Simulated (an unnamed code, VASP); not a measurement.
# Si27HC27 (start site: H_i (antibonding, by C)) in two plane-wave programs

One calculation is typed for both programs; each brings its own data sets. How far apart do they land? Of the first pair: The structure shown is the start of the unnamed-code relaxation below; VASP solves that cell, so the two are compared at the walk's first step.

Program: the unnamed code. Level of theory: plane waves, with VASP 6.6.1 beside it; r2SCAN. Results are calculated unless marked as measured.

**1. Set-up**

The cell holds 55 atoms: 27 Si, 27 C and 1 H. Cell: a = 9.242 Å, b = 9.242 Å, c = 9.242 Å, α = 60.0°, β = 60.0°, γ = 60.0°. It derives from SiC (SiC (F-43m)). Nearest the centre at fractional (0.465, 0.465, 0.271): H55 at 0.05 Å, C41 at 1.12 Å, Si14 at 1.82 Å, Si17 at 1.86 Å, Si23 at 1.87 Å, C43 at 2.23 Å, C49 at 2.25 Å, C40 at 2.30 Å. The cell carries charge +1.

As a file:

```
Si C H
1.0
     0.00000    6.53484    6.53484
     6.53484    0.00000    6.53484
     6.53484    6.53484    0.00000
Si C H
27 27 1
Cartesian
  0.0441 6.5571 6.5425
  8.7477 8.7470 13.0572
  4.3905 10.8867 6.4984
  2.1800 6.5364 8.6632
  4.3270 2.1694 2.2176
  6.5599 10.8518 8.6957
  10.8624 6.5724 4.3723
  6.5797 8.7001 10.9092
  8.7123 10.8495 10.8641
  0.0464 2.1736 2.1964
  2.1713 4.3094 2.1935
  10.8491 6.5573 8.7276
  8.6834 8.6850 4.3279
  4.4024 4.3765 4.3563
  6.5622 6.5296 4.3980
  10.8650 8.6727 6.5219
  6.5613 4.3468 6.4935
  8.6868 6.5361 6.5773
  6.5259 10.8521 4.3862
  2.2138 6.5654 4.3740
  10.8577 8.6856 10.8668
  8.6817 10.8538 6.5249
  4.3206 6.5618 6.5129
  6.5775 8.6966 6.5147
  10.9191 10.8803 8.7533
  6.5256 6.4970 8.6817
  8.6755 8.7428 8.6988
  1.1345 1.0881 1.0681
  3.2228 3.2503 1.0745
  5.4816 5.4540 1.1230
  3.3140 1.0963 3.2506
  5.4230 3.2593 3.2236
  7.6346 5.4672 3.3113
  5.4028 1.1148 5.4472
  7.5846 3.2505 5.4715
  9.8514 5.4524 5.4391
  1.0828 3.2528 3.3148
  3.2868 5.4873 3.2475
  5.4730 7.6262 3.3093
  3.2332 3.2497 5.4775
  5.4414 5.4413 5.3961
  7.6131 7.5781 5.4290
  5.4173 3.2977 7.5961
  7.6255 5.3957 7.6246
  9.8018 7.6392 7.5764
  1.1247 5.4669 5.4176
  3.2317 7.6421 5.4158
  5.4322 9.8491 5.4567
  3.2858 5.3993 7.6204
  5.4467 7.6233 7.5740
  7.6515 9.8357 7.6490
  5.4167 5.4366 9.8420
  7.6136 7.6156 9.8504
  9.8452 9.8151 9.7801
  4.8318 4.8318 6.0407
```

**2. The unnamed code: relaxation, r2SCAN**

The unnamed code runs on its default PAW (the set named soft_2) files.

The two programs are compared at the cell with which this relaxation starts, whose forces are those of its first step.

input.yaml

```yaml
crystal:
  lattice:
    - [0.0, 2.17828075, 2.17828075]
    - [2.17828075, 0.0, 2.17828075]
    - [2.17828075, 2.17828075, 0.0]
  atoms:
    - { symbol: Si, position: [0.0, 0.0, 0.0] }
    - { symbol: C, position: [0.25, 0.25, 0.25] }
  supercell: [3, 3, 3]
  defects:
    - { interstitial: { symbol: H, position: [0.465256, 0.465256, 0.2709] } }
total_charge: 1
basis:
  ecutwfc: 500
  xc_grid: 2
hamiltonian:
  xc: r2scan
kpoints:
  mp_grid: { grid: [2, 2, 2], shift: [0.5, 0.5, 0.5] }
scf:
  occupations: { method: fixed }
  max_iter: 100
output:
  forces: true
  charged_corrections: { epsilon: 7.01, static_epsilon: 10.34 }
relax:
  f_tol: 0.02
  max_steps: 80
  random_displacement: { amplitude: 0.05, seed: 9822 }
checkpoint:
  write: "../qp1.relax.run"
  compress: false
  write_wavefunctions: true
  write_every: 100000
```

The run is started by

```console
$ dft run input.yaml --threads 4 --pin off --max-ram 7536MiB --backend cpu --events-out ev --progress --plain --runs-dir out
```

Numbers of over 12 decimals in the logs are rounded to 6 here.

The log of the run:

```text
Engine: dft, x86_64-unknown-linux-gnu
Pseudopotentials: kind: paw
Pseudopotential: Si, paw, valence charge 4, recommended cutoff 500 eV (meta_gga), Si.paw
Pseudopotential: C, paw, valence charge 4, recommended cutoff 500 eV (meta_gga), C.paw
Pseudopotential: H, paw, valence charge 1, recommended cutoff 500 eV (meta_gga), H.paw
Functional definition: r2SCAN
  parameter k0 = 0.174
  parameter k1 = 0.065
  parameter a1 = 4.9479
  exchange = r2scan_x(k0 = k0, k1 = k1, a1 = a1)
  correlation = r2scan_c
Crystal: 55 atoms, lattice volume = 558.130 Å³
Basis set: ecut = 500 eV, 14163 PW (Γ), exchange–correlation on 144×144×144 points (8 copies of the dense FFT grid, shifted against one another)
Bands: 163, of which v1, the nominal top of the filled ones, is band 108 counted from 1 (107 counted from 0)
Symmetry: 1 space group operations
k-points: 4 of 8 (time reversal used)
Non-local potential: Si, projectors of the file, l = 0: 2, l = 1: 2, l = 2: 2
Non-local potential: C, projectors of the file, l = 0: 2, l = 1: 2, l = 2: 1
Non-local potential: H, projectors of the file, l = 0: 2, l = 1: 1
PAW form: soft (Blöchl's): semilocal exchange-correlation on the pseudo side does not see the compensation charge
PAW frozen core: Si, regenerated for the run's functional (the file was generated under x = pbe(κ = 0.804, μ = 0.219515), c = pbe(β = 0.066725))
PAW frozen core: C, regenerated for the run's functional (the file was generated under x = pbe(κ = 0.804, μ = 0.219515), c = pbe(β = 0.066725))
PAW one-centre angular grid: Si, 302 points (default); XC on 160 Gauss nodes
PAW one-centre angular grid: C, 302 points (default); XC on 239 of its mesh's 2573 points in the sphere
PAW one-centre angular grid: H, 302 points (default); XC on 160 Gauss nodes
Initial density: superposition of atomic densities (neutral atoms scaled as one to the charged cell's electrons: chi_scale 0, normalization atom), corrected by the library's trained network
Initial wavefunctions: pseudopotential atomic-orbital guess
Functional: x = r2scan, c = r2scan; τ floored in thin density (d = 2e-4 eV/Å³)
SCF iter   1: F=—  HF=-24087.063432 eV  |F-HF|=—  |Δ(HF+E_count)|=         —  Δρ=7.34e-3  dr2=4.15e-1  dr2_τ=5.42e0  ethr=1.77e-3  ⟨swp⟩=5.0  Hψ=2336  notcnv=0  defer=210
preconditioner: auto → Resta (q_TF=auto, 2.329 Å⁻¹)  ε∞=4.2  [insulator: Δε(μ)=2.161 eV  Ē_g=12.875 eV  n_scr=112 (ndim 8)  ℏωp=23.1 eV  f_vac=0.000  ε∞_Penn≈4.2]
SCF iter   2: F=—  HF=-24088.154427 eV  |F-HF|=—  |Δ(HF+E_count)|=    1.09e0  Δρ=5.07e-3  dr2=1.30e-1  dr2_τ=2.22e-3  ethr=1.92e-4  ⟨swp⟩=2.5  Hψ=1134  notcnv=0  defer=211
SCF iter   3: F=—  HF=-24088.140819 eV  |F-HF|=—  |Δ(HF+E_count)|=   1.36e-2  Δρ=6.60e-4  dr2=1.99e-3  dr2_τ=4.21e-4  ethr=6.02e-5  ⟨swp⟩=2.8  Hψ=902  notcnv=0  defer=212
SCF iter   4: F=—  HF=-24088.141039 eV  |F-HF|=—  |Δ(HF+E_count)|=   2.20e-4  Δρ=2.15e-4  dr2=2.54e-4  dr2_τ=3.05e-5  ethr=9.22e-7  ⟨swp⟩=2.0  Hψ=994  notcnv=0  defer=212
SCF iter   5: F=—  HF=-24088.141080 eV  |F-HF|=—  |Δ(HF+E_count)|=   4.04e-5  Δρ=6.37e-5  dr2=2.12e-5  dr2_τ=2.04e-6  ethr=1.17e-7  ⟨swp⟩=2.0  Hψ=890  notcnv=0  defer=212
SCF iter   6: F=-24088.141090 eV  HF=-24088.141090 eV  |F-HF|=8.28e-8  |Δ(HF+E_count)|=   1.04e-5  Δρ=1.51e-5  dr2=1.18e-6  dr2_τ=1.34e-7  ethr=4.63e-9  ⟨swp⟩=4.0  Hψ=1946  notcnv=0
SCF 1 converged in 6 iterations: F = -24088.141090 eV  dr2 = 1.18e-6
  greatest PAW one-centre occupation: 0.679 electrons in one spin orbital (limit 2), on the C atom at site 27 (counted from 0), in its partial waves of l = 0
relax step   1: F+E_penalty+E_count = -24088.14108992 eV  Δ(F+E_penalty+E_count) = +0.000e0 eV  max|allowed force component| = 3.581e0 eV/Å  Δτ_max = 0.0000 Å  (6 SCF iters, dr2 threshold 1.00e-5 eV, accepted)
Initial density: handed on by an earlier stage of this run
Initial wavefunctions: those handed on with the density
iter 1 solved again at ethr=2.21e-4 eV; its pass at ethr=3.10e-3 eV (dr2=4.77e-1 eV) is discarded
SCF iter   1: F=—  HF=-24090.088398 eV  |F-HF|=—  |Δ(HF+E_count)|=         —  Δρ=8.85e-3  dr2=4.84e-1  dr2_τ=3.59e-1  ethr=2.21e-4  ⟨swp⟩=2.0  Hψ=2210  notcnv=0  defer=205
preconditioner: auto → Resta (q_TF=auto, 2.329 Å⁻¹)  ε∞=4.2  [insulator: Δε(μ)=2.257 eV  Ē_g=12.829 eV  n_scr=112 (ndim 8)  ℏωp=23.1 eV  f_vac=0.000  ε∞_Penn≈4.2]
SCF iter   2: F=—  HF=-24090.039474 eV  |F-HF|=—  |Δ(HF+E_count)|=   4.89e-2  Δρ=4.48e-3  dr2=1.15e-1  dr2_τ=1.75e-3  ethr=2.21e-4  ⟨swp⟩=2.0  Hψ=791  notcnv=0  defer=212
SCF iter   3: F=—  HF=-24090.023256 eV  |F-HF|=—  |Δ(HF+E_count)|=   1.62e-2  Δρ=8.59e-4  dr2=3.23e-3  dr2_τ=4.51e-4  ethr=5.30e-5  ⟨swp⟩=2.0  Hψ=791  notcnv=0  defer=212
SCF iter   4: F=—  HF=-24090.023851 eV  |F-HF|=—  |Δ(HF+E_count)|=   5.95e-4  Δρ=2.25e-4  dr2=2.56e-4  dr2_τ=2.70e-5  ethr=1.49e-6  ⟨swp⟩=2.0  Hψ=1092  notcnv=0  defer=212
[...]
k-point 2: bands = [... 104 lower, 8.6159, 8.6886, 8.9528, 9.1570, 11.5913, 12.7902, 12.8376, 13.3050, ... 51 higher]
  k-point 3: bands = [... 104 lower, 8.6122, 8.6859, 8.9553, 9.1549, 11.5939, 12.7428, 12.8318, 13.2754, ... 51 higher]
--- Relaxed structure (15 steps of the walk, 13 accepted, 0 SCFs on fresh bases) ---
  F+E_penalty+E_count = -24090.53008611 eV   max|allowed force component| = 3.732e-3 eV/Å
  atoms:
    - { symbol: Si, position: [-0.000404838, -5.715294493454975e-5, 0.000526282] }
    - { symbol: C, position: [0.083322, 0.083795, 0.082999] }
    - { symbol: Si, position: [0.000390351, 0.000789427, 0.332919] }
    - { symbol: C, position: [0.083514, 0.083593, 0.416763] }
    - { symbol: Si, position: [-0.000382104, 4.890744013173482e-5, 0.667198] }
    - { symbol: C, position: [0.082874, 0.083149, 0.750682] }
    - { symbol: Si, position: [0.000599693, 0.333437, -0.000611651] }
    - { symbol: C, position: [0.083286, 0.417072, 0.082889] }
    - { symbol: Si, position: [0.000158408, 0.333112, 0.332771] }
    - { symbol: C, position: [0.081315, 0.416757, 0.418411] }
    - { symbol: Si, position: [-0.0018294, 0.332427, 0.668579] }
    - { symbol: C, position: [0.083240, 0.417661, 0.748193] }
    - { symbol: Si, position: [-0.000404664, 0.667151, 0.000318372] }
    - { symbol: C, position: [0.082689, 0.750088, 0.084251] }
    - { symbol: Si, position: [-0.000160159, 0.667492, 0.333377] }
    - { symbol: C, position: [0.082483, 0.750797, 0.417821] }
    - { symbol: Si, position: [-0.0012095, 0.667873, 0.667806] }
    - { symbol: C, position: [0.083020, 0.750315, 0.750536] }
    - { symbol: Si, position: [0.332844, 0.00170099, -0.000998001] }
    - { symbol: C, position: [0.416743, 0.083762, 0.082820] }
    - { symbol: Si, position: [0.332952, 0.000553194, 0.332668] }
    - { symbol: C, position: [0.417362, 0.080223, 0.418594] }
    - { symbol: Si, position: [0.332126, -0.00141327, 0.668666] }
    - { symbol: C, position: [0.416843, 0.084918, 0.747511] }
    - { symbol: Si, position: [0.332669, 0.333220, -0.00167557] }
    - { symbol: C, position: [0.415491, 0.415676, 0.084770] }
    - { symbol: Si, position: [0.324946, 0.323164, 0.334302] }
    - { symbol: C, position: [0.421885, 0.420446, 0.409843] }
    - { symbol: Si, position: [0.330192, 0.332596, 0.669314] }
    - { symbol: C, position: [0.416745, 0.417425, 0.746595] }
    - { symbol: Si, position: [0.331320, 0.667719, 0.00065244] }
    - { symbol: C, position: [0.415935, 0.750819, 0.084482] }
    - { symbol: Si, position: [0.328501, 0.680179, 0.334033] }
    - { symbol: C, position: [0.417501, 0.751753, 0.418142] }
    - { symbol: Si, position: [0.332279, 0.667618, 0.667919] }
    - { symbol: C, position: [0.416509, 0.749213, 0.751671] }
    - { symbol: Si, position: [0.666879, -1.5588532933930033e-5, 0.000181502] }
    - { symbol: C, position: [0.749829, 0.082932, 0.084186] }
    - { symbol: Si, position: [0.668055, -0.000691399, 0.333311] }
    - { symbol: C, position: [0.750885, 0.082428, 0.417524] }
    - { symbol: Si, position: [0.667281, -0.000283344, 0.667363] }
    - { symbol: C, position: [0.749874, 0.083442, 0.750422] }
    - { symbol: Si, position: [0.667270, 0.331765, 0.000665917] }
    - { symbol: C, position: [0.750134, 0.416575, 0.084004] }
    - { symbol: Si, position: [0.677801, 0.329168, 0.333176] }
    - { symbol: C, position: [0.751358, 0.417225, 0.417666] }
    - { symbol: Si, position: [0.667172, 0.332709, 0.667400] }
    - { symbol: C, position: [0.748794, 0.416695, 0.751451] }
    - { symbol: Si, position: [0.667097, 0.667481, 0.000549917] }
    - { symbol: C, position: [0.749903, 0.750260, 0.084110] }
    - { symbol: Si, position: [0.667888, 0.667428, 0.333298] }
    - { symbol: C, position: [0.750338, 0.749826, 0.418001] }
    - { symbol: Si, position: [0.666391, 0.666484, 0.667983] }
    - { symbol: C, position: [0.749282, 0.750125, 0.751171] }
    - { symbol: H, position: [0.443046, 0.466176, 0.266705] }
```

Wall time 3.7 min (4 threads of Intel Xeon Platinum 8375C at 2.90GHz (Ice Lake), shared host); peak memory 2.8 GiB.

**3. VASP: single point, r2SCAN, start cell, pair 1**

The same cell, functional and mesh now go to VASP, with its own data sets.

Lines of VASP's logs that name or quote its potential files are left out.

INCAR

```
SYSTEM = Si27HC27
PREC = Accurate
ENCUT = 580
EDIFF = 1E-06
NELM = 120
ISMEAR = 0
SIGMA = 0.01
LREAL = Auto
ALGO = Normal
METAGGA = R2SCAN
LASPH = .TRUE.
NELECT = 216
NBANDS = 152
LORBIT = 11
LWAVE = .FALSE.
LCHARG = .FALSE.
ISIF = 2
ISYM = 0
GGA_COMPAT = .FALSE.
EFERMI = MIDGAP
LMIXTAU = .TRUE.
KPAR = 4
```

POSCAR

```
Si27HC27
1.0
    0.0000000000      6.5348422423      6.5348422423
    6.5348422423      0.0000000000      6.5348422423
    6.5348422423      6.5348422423      0.0000000000
Si C H
27 27 1
Direct
    0.9989152760      0.0022593506      0.0044906210
    0.9989837551      0.9990997487      0.3395290839
    0.9942573212      0.0001723837      0.6716900481
    0.9961670077      0.3295233336      0.0040726308
    0.0045935309      0.3347574308      0.3273828075
    0.9937187466      0.3369473842      0.6668890906
    0.0062973211      0.6627749897      0.9994484947
    0.9969322901      0.6724552540      0.3344143468
    0.9947691163      0.6677232347      0.6654864553
    0.3308136478      0.0052888805      0.0018081538
    0.3314266695      0.0042372867      0.3280305661
    0.3393889887      0.9961530058      0.6640404373
    0.3312625492      0.3310126580      0.9977671228
    0.3313262080      0.3352955464      0.3383888115
    0.3340067624      0.3390085664      0.6651846118
    0.3312747148      0.6667443281      0.9958750343
    0.3274060675      0.6662723963      0.3377732649
    0.3386952459      0.6678073989      0.6614986008
    0.6666183113      0.0045836608      0.9940414017
    0.6676191771      0.0017109824      0.3370592462
    0.6652543151      0.9976411060      0.6638686657
    0.6654381757      0.3330368843      0.9954812222
    0.6697981126      0.3268414020      0.3343263569
    0.6605933762      0.3363217379      0.6702050849
    0.6667750098      0.6727021613      0.9981989619
    0.6620772682      0.6664539615      0.3321354089
    0.6707129778      0.6604213751      0.6671546670
    0.0781725834      0.0852778811      0.0883293703
    0.0843122878      0.0801092789      0.4130632998
    0.0838131174      0.0880321940      0.7507888206
    0.0790334305      0.4183949510      0.0887276201
    0.0811054774      0.4121942658      0.4176577488
    0.0875187922      0.4191951999      0.7491018633
    0.0886955612      0.7448699325      0.0819050377
    0.0870239830      0.7502525414      0.4103890960
    0.0795808041      0.7527404362      0.7547744562
    0.4196635356      0.0875910969      0.0781063997
    0.4168460231      0.0801069070      0.4228516768
    0.4179515585      0.0884517910      0.7490556495
    0.4203699796      0.4178351058      0.0769228210
    0.4128623768      0.4128789036      0.4197910827
    0.4127134826      0.4180603599      0.7469382303
    0.4190205974      0.7433779302      0.0856105594
    0.4127814261      0.7539872146      0.4129046119
    0.4142184921      0.7451593045      0.7547743797
    0.7467510032      0.0822881380      0.0898205310
    0.7518269482      0.0769237391      0.4176124532
    0.7554595531      0.0795538715      0.7517133265
    0.7447706952      0.4213445249      0.0814685313
    0.7460504507      0.4129669700      0.4205119111
    0.7523611616      0.4181275383      0.7527542850
    0.7545596079      0.7515168413      0.0773804449
    0.7538386265      0.7535336459      0.4115409983
    0.7460040838      0.7505999102      0.7559669869
    0.4621947842      0.4621831542      0.2772013360
```

KPOINTS

```
Points of the shifted mesh
8
Reciprocal
 0.2500000000  0.2500000000  0.2500000000 1
 0.2500000000  0.2500000000  0.7500000000 1
 0.2500000000  0.7500000000  0.2500000000 1
 0.2500000000  0.7500000000  0.7500000000 1
 0.7500000000  0.2500000000  0.2500000000 1
 0.7500000000  0.2500000000  0.7500000000 1
 0.7500000000  0.7500000000  0.2500000000 1
 0.7500000000  0.7500000000  0.7500000000 1
```

Potentials, in the order of the species: Si, C and H (PBE family, release 64).

The run is started by

```console
$ mpirun -np 8 vasp_std
```

The log of the run:

```text
[banner, memory and clock lines left out]
running    8 mpi-ranks, on    1 nodes
[...]
|                                                                             |
|           W    W    AA    RRRRR   N    N  II  N    N   GGGG   !!!           |
|           W    W   A  A   R    R  NN   N  II  NN   N  G    G  !!!           |
|           W    W  A    A  R    R  N N  N  II  N N  N  G       !!!           |
|           W WW W  AAAAAA  RRRRR   N  N N  II  N  N N  G  GGG   !            |
|           WW  WW  A    A  R   R   N   NN  II  N   NN  G    G                |
|           W    W  A    A  R    R  N    N  II  N    N   GGGG   !!!           |
|                                                                             |
|     For optimal performance we recommend to set                             |
|       NCORE = 2 up to number-of-cores-per-socket                            |
|     NCORE specifies how many cores store one orbital (NPAR=cpu/NCORE).      |
|     This setting can greatly improve the performance of VASP for DFT.       |
[...]
DAV:   5    -0.611108406321E+03   -0.33038E-01   -0.33005E-01  3032   0.134E+00BRMIX: very serious problems
 the old and the new charge density differ
 old charge density:   217.00000 new  216.00000
BRMIX: very serious problems
 the old and the new charge density differ
 old charge density:   217.00000 new  216.00000
BRMIX: very serious problems
 the old and the new charge density differ
 old charge density:   217.00000 new  216.00000
BRMIX: very serious problems
 the old and the new charge density differ
 old charge density:   217.00000 new  216.00000
    0.480E+01
DAV:   6    -0.549708874802E+03    0.61400E+02   -0.14333E+02  2784   0.229E+01    0.272E+01
DAV:   7    -0.522610482339E+03    0.27098E+02   -0.10828E+01  2800   0.817E+00    0.109E+01
DAV:   8    -0.526624328510E+03   -0.40138E+01   -0.13118E+01  2816   0.871E+00    0.612E+00
DAV:   9    -0.528523998643E+03   -0.18997E+01   -0.32063E+00  2744   0.510E+00    0.201E+00
[...]
DAV:  19    -0.530118034496E+03   -0.22482E-04   -0.20979E-05  2944   0.122E-02    0.631E-01
DAV:  20    -0.530118032379E+03    0.21174E-05   -0.91496E-07  1664   0.267E-03    0.634E-01
DAV:  21    -0.530118032544E+03   -0.16549E-06   -0.55581E-07  1480   0.249E-03
   1 F= -.53011803E+03 E0= -.53011803E+03  d E =0.000000E+00
```

Parts of OUTCAR (step 3):

```text
  Total       -6.0651376     -5.6584565     -6.0478352     -1.2310333      2.1451189     -0.5464783
  in kB      -17.4106876    -16.2432619    -17.3610188     -3.5338253      6.1578148     -1.5687300
  external PRESSURE =     -17.0049894 kB  Pullay stress =       0.0000000 kB

 POSITION                                       TOTAL-FORCE (eV/Angst)
 -----------------------------------------------------------------------------------
      0.04411      6.55710      6.54252        -1.179009     -0.534043     -0.416735
      8.74773      8.74697     13.05716        -1.069560     -0.671102      0.336221
      4.39052     10.88670      6.49844        -0.645404      1.055991      1.591565
      2.18000      6.53641      8.66318         0.611644     -0.269024      1.102622
      4.32698      2.16941      2.21760         0.630635      0.367415     -1.778447
      6.55991     10.85181      8.69569        -0.963036      1.574735      0.685980
     10.86237      6.57239      4.37228         0.901183     -0.896572     -0.138998
      6.57973      8.70014     10.90918        -2.069600     -0.183983     -0.341699
      8.71232     10.84951     10.86413         0.773813      1.161461      0.852649
      0.04638      2.17363      2.19638        -0.834183      0.028265     -0.687085
      2.17132      4.30945      2.19351         0.302592      0.688190      0.094501
     10.84910      6.55725      8.72756         1.674774     -0.096158     -0.991165
      8.68337      8.68500      4.32786         1.169405      0.000946      0.447489
      4.40242      4.37648      4.35627        -2.692082     -2.122172     -3.563995
[...]
-----------------------------------------------------------------------------------
    total drift:                                0.007302      0.007084      0.004973

  FREE ENERGIE OF THE ION-ELECTRON SYSTEM (eV)
  ---------------------------------------------------
  free  energy   TOTEN  =      -530.1180325444 eV

  energy  without entropy=     -530.1180325444  energy(sigma->0) =     -530.11803254

[... 1 further part left out ...]
```

The cell is charged against a uniform background.

The run ends at a pressure of -1.70 GPa, with forces up to 4.9 eV/Å.

(Continued in part 2 of 2.)

[Lines on the potential files, build, host, timing and source positions are cut from VASP's logs without a mark.]

[Logs are printed without paths, hosts, clocks, repeated set-up lines and the standing remarks that a program may print on its own settings, such as how far it seeks lower states.]

[Hosts, paths, dates, database ids (printed as entryN), source tags and the programs' standing remarks are cut or masked in the printed files.]

[VASP runs that did not converge can be left out without a line of their own.]
